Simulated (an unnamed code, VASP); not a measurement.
## GaOsF6: VASP beside the unnamed code

```
Os Ga F
1.0
     3.53150    2.03892    2.46068
    -3.53150    2.03892    2.46068
     0.00000   -4.07783    2.46068
Os Ga F
1 1 6
Direct
  0.50000 0.50000 0.50000
  0.00000 0.00000 0.00000
  0.19930 0.28390 0.91790
  0.91790 0.19930 0.28390
  0.28390 0.91790 0.19930
  0.80070 0.71610 0.08210
  0.08210 0.80070 0.71610
  0.71610 0.08210 0.80070
```

The cell was built by a generator and needn't be a form met in nature.

Alike in both runs: task single point; functional r2SCAN; k mesh 6 × 6 × 6; no spin polarisation.

```csv
,VASP,unnamed code
version,VASP 6.6.1,unnamed code
potentials or method,"VASP PAW PBE potentials, release 64 (Os, Ga_d, F)",PAW plane waves
plane-wave cutoff (eV),520,500
occupations,"fermi-dirac, width 0.1 eV",fermi-dirac
valence electrons in the cell,63,71
```

|  | VASP | unnamed code | unnamed code less VASP |
| --- | --- | --- | --- |
| pressure (GPa) | 18.2 | 16.3 | -1.87 |
| largest component of the traceless stress (GPa) | 6.61 | 6.57 | -0.041 |
| rms of the force components (eV/Å) | 3.973 | 3.766 | -0.2066 |

Atom by atom the forces differ by 0.207 eV/Å (rms over components). The two sets of potentials don't hold the same shells in valence. The unnamed code warned: «structure_snapped_to_symmetry».

Caveats: so large a pressure means that the cell lies far from this level's equilibrium, or that cutoff or potentials fall short (VASP); the potentials were made for another functional, which shifts forces and pressure (VASP); an odd number of electrons without spin polarisation forces a metal; a magnetic or distorted state may lie lower. Spin-orbit coupling is left out, which matters for the levels of Os.
